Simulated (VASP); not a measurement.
# Li16O7 (a cell with a defect) in VASP: single point with PBE

Aim: the single point of Li16O7 (a cell with a defect) with PBE.

All numbers are computed with VASP 6.6.1; they aren't measurements. Logs are shortened: lines on timing, memory, paths and dates and some standing lists are left out, and cuts for length are marked.

## Step 1: The cell of the first run

The cell holds a defect, 23 atoms: a = 6.542 Å, b = 6.542 Å, c = 6.542 Å, α = 60.00°, β = 60.00°, γ = 60.00°.

## Step 2: Single point, PBE, collinear spin

INCAR

```
SYSTEM = Li16O7
PREC     = Accurate       ! precision mode
ENCUT    = 520            ! plane-wave cutoff, eV
EDIFF    = 1E-6           ! SCF threshold, eV
ISMEAR   = -1             ! smearing method
SIGMA    = 0.01           ! smearing width, eV
LREAL    = Auto         
LASPH    = .TRUE.         ! aspherical terms in the spheres
NELM     = 150            ! most SCF steps
ALGO     = Normal         ! electronic algorithm
ISIF     = 2              ! what is computed and relaxed
LWAVE    = .FALSE.        ! write WAVECAR
LCHARG   = .FALSE.        ! write CHGCAR
ISPIN    = 2              ! spin polarisation
MAGMOM   = 0.02 0 0.02 0 0.02 0 0 0.02 0.02 0 0 0.02 0 0.02 0 0.02 0 -0.01 -0.01 -0.01 -0.01 -0.01 -0.01 ! initial moments
LORBIT   = 11             ! projections on sites
NUPDOWN  = 1.0            ! fixed moment
GGA      = PE             ! functional
NBANDS   = 66             ! bands
NELECT   = 89.0
```

KPOINTS

```
Automatic mesh
0
G
  1 1 1
  0 0 0
```

POSCAR

```
Li16O7
1.0
    0.0000000000      4.6257343400      4.6257343400
    4.6257343400      0.0000000000      4.6257343400
    4.6257343400      4.6257343400      0.0000000000
Li O
16 7
Direct
    0.3606061617      0.3628915595      0.3639451956
    0.1188238573      0.1210880941      0.1225401315
    0.3607753898      0.3627350165      0.9117509102
    0.1190245422      0.1208564768      0.6367357998
    0.3615497713      0.9114626790      0.3630063294
    0.1201258154      0.6364351712      0.1211904712
    0.3618366229      0.8797428749      0.8789007021
    0.0868378497      0.6378368511      0.6373378813
    0.9093506165      0.3636336862      0.3631733897
    0.6343344930      0.1222970444      0.1214184707
    0.8776928227      0.3639492593      0.8786552638
    0.6357073867      0.0889355506      0.6371917146
    0.8765331152      0.8783909436      0.3642318415
    0.6349435377      0.6368910642      0.0892282649
    0.8762454206      0.8786157289      0.8800890100
    0.6348022135      0.6370480281      0.6381064751
   -0.0019266568      0.0001824488      0.0004644467
   -0.0017363344      0.0003753882      0.5002652622
   -0.0019981124      0.5002625655      0.0003935829
   -0.0020533552      0.5003106929      0.5005848828
    0.4981947059      0.0000545457      0.0003504940
    0.4981322713      0.0001103434      0.5005443033
    0.4978714991      0.4999802098      0.0006700538
```

Potentials or basis: VASP PAW PBE potentials, release 64 (Li_sv, O).

Launch:

```
> cat potpaw_PBE.64/Li_sv/POTCAR potpaw_PBE.64/O/POTCAR > POTCAR
> mpirun -np 1 vasp_gam > vasp.out
```

OUTCAR:

```text
SYSTEM = Li16O7
   PREC = Accurate
   ENCUT = 520
   EDIFF = 1E-6
   ISMEAR = -1
   LREAL = Auto
   LASPH = .TRUE.
   NELM = 150
   ISIF = 2
   ISPIN = 2
   LORBIT = 11
   NUPDOWN = 1.0
   GGA = PE
   NELECT = 89.0

 ion  position               nearest neighbor table
   1  0.361  0.363  0.364-  20 1.95  22 1.95  23 1.95  10 2.24   6 2.25   4 2.25  14 2.54   8 2.54
                            12 2.54
   2  0.119  0.121  0.123-  17 1.94  18 2.02  19 2.03  21 2.03   7 2.24  13 2.24  11 2.24   5 2.24
                             9 2.24   3 2.25
   3  0.361  0.363  0.912-  21 1.95  19 1.95  23 1.95   6 2.24  10 2.25   2 2.25  16 2.54   8 2.54
                            12 2.54
   4  0.119  0.121  0.637-  17 1.94  18 2.02  22 2.03  20 2.03   7 2.24  11 2.24  15 2.24   5 2.24
                             9 2.25   1 2.25
   5  0.362  0.911  0.363-  21 1.95  22 1.95  18 1.95   4 2.24   2 2.24  10 2.25   8 2.54  14 2.54
                            16 2.54
   6  0.120  0.636  0.121-  17 1.94  23 2.02  19 2.03  20 2.03  15 2.24  13 2.24   7 2.24   3 2.24
                             1 2.25   9 2.25
   7  0.362  0.880  0.879-  17 1.94  21 2.02  22 2.02  23 2.03   4 2.24   2 2.24   6 2.24  12 2.24
                            14 2.25  16 2.25
   8  0.087  0.638  0.637-  18 1.95  19 1.95  20 1.95  11 2.24  13 2.25  15 2.25   5 2.54   1 2.54
                             3 2.54
   9  0.909  0.364  0.363-  20 1.95  19 1.95  18 1.95   2 2.24   4 2.25   6 2.25  12 2.54  16 2.54
[... 25 lines left out ...]
  22  0.498  0.000  0.501-   5 1.95   1 1.95  12 1.95  16 1.95   7 2.02  13 2.02   4 2.03  10 2.03

  23  0.498  0.500  0.001-  14 1.95  16 1.95   3 1.95   1 1.95  10 2.02   6 2.02   7 2.03  11 2.03

  LATTYP: Found a face centered cubic cell.
 ALAT       =     9.2514686800

  Lattice vectors:

 A1 = (   0.0000000000,   4.6257343400,   4.6257343400)
 A2 = (   4.6257343400,   0.0000000000,   4.6257343400)
 A3 = (   4.6257343400,   4.6257343400,   0.0000000000)

Analysis of symmetry for initial positions (statically):
=====================================================================
 Subroutine PRICEL returns:
 Original cell was already a primitive cell.

 Routine SETGRP: Setting up the symmetry group for a
 face centered cubic supercell.

 Subroutine GETGRP returns: Found  1 space group operations
 (whereof  1 operations were pure point group operations)
 out of a pool of 48 trial point group operations.

The static configuration has the point symmetry C_1 .

Analysis of symmetry for dynamics (positions and initial velocities):
=====================================================================
 Subroutine PRICEL returns:
 Original cell was already a primitive cell.

 Routine SETGRP: Setting up the symmetry group for a
 face centered cubic supercell.

 Subroutine GETGRP returns: Found  1 space group operations
 (whereof  1 operations were pure point group operations)
 out of a pool of 48 trial point group operations.

The dynamic configuration has the point symmetry C_1 .

Analysis of structural, dynamic, and magnetic symmetry:
=====================================================================
 Subroutine PRICEL returns:
 Original cell was already a primitive cell.

 Routine SETGRP: Setting up the symmetry group for a
 face centered cubic supercell.

 Subroutine GETGRP returns: Found  1 space group operations
 (whereof  1 operations were pure point group operations)
 out of a pool of 48 trial point group operations.

The overall configuration has the point symmetry C_1 .

 Subroutine INISYM returns: Found  1 space group operations
 (whereof  1 operations are pure point group operations),
 and found     1 'primitive' translations

----------------------------------------------------------------------------------------

                                     Primitive cell

  volume of cell :     197.9575

  direct lattice vectors                    reciprocal lattice vectors
     0.000000000  4.625734340  4.625734340    -0.108090946  0.108090946  0.108090946
     4.625734340  0.000000000  4.625734340     0.108090946 -0.108090946  0.108090946
     4.625734340  4.625734340  0.000000000     0.108090946  0.108090946 -0.108090946

  length of vectors
[... 84 lines left out ...]
   total plane-waves  NPLWV = 125000
   dimension x,y,z NGX =    50 NGY =   50 NGZ =   50
   dimension x,y,z NGXF=   100 NGYF=  100 NGZF=  100
   ions per type =              16   7
   NGX,Y,Z   is equivalent  to a cutoff of  12.71, 12.71, 12.71 a.u.
   NGXF,Y,Z  is equivalent  to a cutoff of  25.41, 25.41, 25.41 a.u.
 SYSTEM =  Li16O7
   PREC   = accura    normal or accurate (medium, high low for compatibility)
   ISTART =      0    job   : 0-new  1-cont  2-samecut
   ICHARG =      2    charge: 1-file 2-atom 10-const
   ISPIN  =      2    spin polarized calculation?
   LNONCOLLINEAR =      F non collinear calculations
   LSORBIT =      F    spin-orbit coupling
   LASPH  =      T    aspherical Exc in radial PAW
   ENCUT  =  520.0 eV  38.22 Ry    6.18 a.u.  12.16 12.16 12.16*2*pi/ulx,y,z
   NELM   =    150;   NELMIN=  2; NELMDL= -5     # of ELM steps
   EDIFF  = 0.1E-05   stopping-criterion for ELM
   LREAL  =      T    real-space projection
   EDIFFG = 0.1E-04   stopping-criterion for IOM
   NSW    =      0    number of steps for IOM
   IBRION =     -1    ionic relax: 0-MD 1-quasi-New 2-CG
   NFREE  =      0    steps in history (QN), initial steepest desc. (CG)
   ISIF   =      2    stress and relaxation
   ISYM   =      2    0-nonsym 1-usesym 2-fastsym
   POTIM  = 0.5000    time-step for ionic-motion
   TEBEG  =    0.0;   TEEND  =   0.0 temperature during run
   PSTRESS=    0.0 pullay stress
   NELECT =      89.0000    total number of electrons
   NUPDOWN=       1.0000    fix difference up-down
   EMIN   =  10.00;   EMAX   =-10.00  energy-range for DOS
   EFERMI =   0.00;   METHOD = LEGACY
   ISMEAR =    -1;   SIGMA  =   0.01  broadening in eV -4-tet -1-fermi 0-gaus
   EFERMI_NEDOS =   21; number of points for ismear=-14 and -15
   IALGO  =     38    algorithm
   IMIX   =      4    mixing-type and parameters
     AMIX     =   0.40;   BMIX     =  1.00
     AMIX_MAG =   1.60;   BMIX_MAG =  1.00
  volume/ion in A,a.u.               =       8.61        58.08
  Fermi-wavevector in a.u.,A,eV,Ry     =   1.254144  2.369989 21.400301  1.572878
  Thomas-Fermi vector in A             =   2.387963
   LORBIT       =     11    0 simple, 1 ext, 2 COOP (PROOUT), +10 PAW based schemes
   GGA     = PE    functional components
   LHFCALC =     F    Hartree Fock is set to
   AEXX    =    0.0000 exact exchange contribution
   IVDW    =     0    specifies the selected vdW correction
   LEPSILON=     F    determine dielectric tensor
   LRPA    =     F    only Hartree local field effects (RPA)
 spin polarized calculation
  energy-cutoff  :      520.00
  volume of cell :      197.96
 maximum number of plane-waves:      2605
 NGX is ok and might be reduce to    50
   NGX = 25   NGY = 25   NGZ = 25

 number of electron      88.9999996 magnetization       0.9999963

 Free energy of the ion-electron system (eV)
  ---------------------------------------------------
  ext. energy  EPLUGINS =         0.00000000
  ---------------------------------------------------
  free energy    TOTEN  =      -105.40298691 eV

  energy without entropy =     -105.40298691  energy(sigma->0) =     -105.40298691

 E-fermi :   1.4671     XC(G=0):  -9.3472

 val. band max:        2.2312566459   @ k =   0.0000   0.0000   0.0000
 cond. band min:       3.5236768513   @ k =   0.0000   0.0000   0.0000
 fundamental gap:      1.2924202053
 Fermi energy:         2.5137631633

 spin component 1

 k-point     1 :       0.0000    0.0000    0.0000
  band No.  band energies     occupation
      1     -41.9287      1.00000
      2     -41.7887      1.00000
      3     -41.7887      1.00000
      4     -41.7886      1.00000
      5     -41.7798      1.00000
      6     -41.7515      1.00000
[... 48 lines left out ...]
     55      10.9821      0.00000
     56      10.9822      0.00000
 Fermi energy:         1.4671030184

 spin component 2

 k-point     1 :       0.0000    0.0000    0.0000
  band No.  band energies     occupation
      1     -41.9150      1.00000
      2     -41.7772      1.00000
      3     -41.7771      1.00000
      4     -41.7771      1.00000
      5     -41.7554      1.00000
      6     -41.7290      1.00000
[... 48 lines left out ...]
     55      11.0468      0.00000
     56      11.0469      0.00000
 [bands above 56 left out]

------------------------ aborting loop because EDIFF is reached ----------------------------------------

  FORCE on cell =-STRESS in cart. coord.  units (eV):
  Direction    XX          YY          ZZ          XY          YZ          ZX
  --------------------------------------------------------------------------------------
  -------------------------------------------------------------------------------------
  Total       -0.1858469     -0.1747982     -0.1806955      0.0065166     -0.0065544      0.0033856
  in kB       -1.5041593     -1.4147366     -1.4624659      0.0527421     -0.0530487      0.0274014
  external PRESSURE =      -1.4604540 kB  Pullay stress =       0.0000000 kB

 VOLUME and BASIS-vectors are now :
 -----------------------------------------------------------------------------
  energy-cutoff  :      520.00
  volume of cell :      197.96
      direct lattice vectors                 reciprocal lattice vectors
     0.000000000  4.625734340  4.625734340    -0.108090946  0.108090946  0.108090946
     4.625734340  0.000000000  4.625734340     0.108090946 -0.108090946  0.108090946
     4.625734340  4.625734340  0.000000000     0.108090946  0.108090946 -0.108090946

 POSITION                                       TOTAL-FORCE (eV/Angst)
 -----------------------------------------------------------------------------------
      3.36215      3.35158      3.34671         0.007629      0.007916      0.008489
      1.12696      1.11649      1.10977         0.003535      0.004480      0.008596
      5.89543      5.88637      3.34677        -0.009315     -0.008359      0.008487
      3.50442      3.49595      1.10963        -0.004354     -0.005461      0.009836
      5.89536      3.35160      5.88862        -0.008731      0.008039     -0.008177
      3.50457      1.11627      3.49965        -0.005906      0.007013     -0.005364
[... 15 lines left out ...]
      2.31590      4.61961      2.30474        -0.000532      0.000983      0.000305
      2.31588      2.30612      4.61580         0.000099      0.001009      0.000597
 -----------------------------------------------------------------------------------
    total drift:                               -0.003593     -0.002044      0.002269

  FREE ENERGIE OF THE ION-ELECTRON SYSTEM (eV)
  ---------------------------------------------------
  free  energy   TOTEN  =      -105.4029869052 eV

  energy  without entropy=     -105.4029869052  energy(sigma->0) =     -105.40298691

 total charge

# of ion       s       p       d       tot
------------------------------------------
    1        2.034   0.081   0.000   2.115
    2        2.031   0.081   0.000   2.113
    3        2.034   0.081   0.000   2.115
    4        2.031   0.081   0.000   2.113
    5        2.034   0.081   0.000   2.115
    6        2.031   0.081   0.000   2.113
[... 15 lines left out ...]
   22        1.527   3.520   0.000   5.047
   23        1.527   3.520   0.000   5.047
--------------------------------------------------
tot         43.210  25.976   0.000  69.186

 magnetization (x)

# of ion       s       p       d       tot
------------------------------------------
    1        0.005   0.009   0.000   0.014
    2        0.000   0.000   0.000   0.000
    3        0.005   0.009   0.000   0.014
    4        0.000   0.000   0.000   0.000
    5        0.005   0.009   0.000   0.014
    6        0.000   0.000   0.000   0.000
[... 15 lines left out ...]
   22        0.001  -0.008   0.000  -0.007
   23        0.001  -0.008   0.000  -0.007
--------------------------------------------------
tot          0.051   0.021   0.000   0.073
```

Run time: 44 s. Hardware: 1 thread of AMD EPYC 9R45 (Zen 5), shared host; peak memory 0.37 GiB.

Results:

```
Free energy                                           : -105.4030 eV
Largest force                                         : 0.018 eV/Å
Net moment                                            : 1.00 μB per cell
Valence electrons inside the program's atomic spheres : Li 2.12, 2.11 (each value once); O 5.09, 5.05 (each value once)
```

Forces on the atoms (eV/Å):
```
Li   0.008  0.008  0.008
Li   0.004  0.004  0.009
Li  -0.009 -0.008  0.008
Li  -0.004 -0.005  0.010
Li  -0.009  0.008 -0.008
Li  -0.006  0.007 -0.005
Li  -0.006  0.006  0.003
Li  -0.009  0.008  0.007
Li   0.009 -0.010 -0.011
Li   0.005 -0.006 -0.008
Li   0.008 -0.006  0.005
Li   0.011 -0.008  0.007
Li   0.008  0.008 -0.006
Li   0.011  0.008 -0.008
Li  -0.009 -0.007 -0.003
Li  -0.009 -0.011 -0.008
O    0.000  0.000  0.000
O    0.000  0.000 -0.001
O   -0.001  0.001  0.000
O    0.000  0.001  0.000
O    0.000  0.001  0.000
O   -0.001  0.001  0.000
O    0.000  0.001  0.001
```

Caveat: the k points lie up to 1.18 Å⁻¹ apart; the cell carries a net charge on a neutralising background, which shifts energy and pressure; the cell is charged against a uniform background, so pressure and absolute levels hang on convention; the cutoff is under 1.25 times the usual one of these potentials, so pressure, stress and relaxed cells hold a basis-set (Pulay) error; the total moment is fixed, so each spin has its own Fermi level.
